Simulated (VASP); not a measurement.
Method: PBEsol GGA, VASP's PBE PAW potentials (set 64) (plane waves; VASP).

VASP input:

### KPOINTS
```
Automatic mesh
0
Gamma
12 12 3
```

**POSCAR**
```
WS2
1
    1.4582084912    -2.5256909612     0.0000000000
    1.4582084912     2.5256909612    -0.0000000000
   -0.0000000000     0.0000000000    10.5960252204
W S
2 4
Direct
  0.3333330000   0.6666670000   0.2500000000
  0.6666670000   0.3333330000   0.7500000000
  0.3333330000   0.6666670000   0.9005445113
  0.6666670000   0.3333330000   0.4005445113
  0.6666670000   0.3333330000   0.0994554887
  0.3333330000   0.6666670000   0.5994554887
```

INCAR:
```
SYSTEM=WS2
PREC=Accurate; ENCUT=500; LREAL=F
LASPH=T
EDIFF=1E-6; NELM=100; ALGO=Normal
LMAXMIX=6
ISMEAR=1; SIGMA=0.1
GGA=PS
IBRION=2; NSW=40; ISIF=3
EDIFFG=-0.02; PSTRESS=450
LWAVE=F; LCHARG=F
```

POTCAR, in this order: W_sv S (PBE.64 set). Program: vasp_std.

Without a dispersion term in the relaxation, distances and binding between the weakly bound layers, chains or molecules are unreliable, and so is what depends on them. Unless said otherwise, spin-orbit coupling is left out, though it shifts the bands of the heavy elements here.

### Question
What does the run give for the energy per atom (σ→0, without the PV term) and band gap (on the k-mesh)?

### Answer

- energy per atom (σ→0): -7970 meV/atom
- band gap (on the k-mesh): none (metal, semimetal or under 0.01 eV)

OSZICAR:
```
...
DAV:   8    -0.478241583853E+02    0.74345E-01   -0.62137E-01  2934   0.449E+00    0.314E+00
DAV:   9    -0.478236129190E+02    0.54547E-03   -0.47331E-02  2890   0.113E+00    0.177E+00
DAV:  10    -0.478180480209E+02    0.55649E-02   -0.42913E-02  2915   0.132E+00    0.709E-01
DAV:  11    -0.478178227892E+02    0.22523E-03   -0.24756E-03  2883   0.307E-01    0.299E-01
DAV:  12    -0.478178310323E+02   -0.82431E-05   -0.25484E-04  2917   0.884E-02    0.172E-01
DAV:  13    -0.478178088526E+02    0.22180E-04   -0.66163E-05  2930   0.509E-02    0.419E-02
DAV:  14    -0.478178078630E+02    0.98965E-06   -0.99524E-06  2674   0.159E-02
   1 F= -.25896082E+02 E0= -.25896008E+02  d E =-.258961E+02
```

The compound is WS2 in the 2H layered structure. It was relaxed first under an external pressure of 45 GPa. With PSTRESS set, F and E0 in the last OSZICAR line include the PV term, so they are enthalpies and lie well above the energy of the last electronic step.
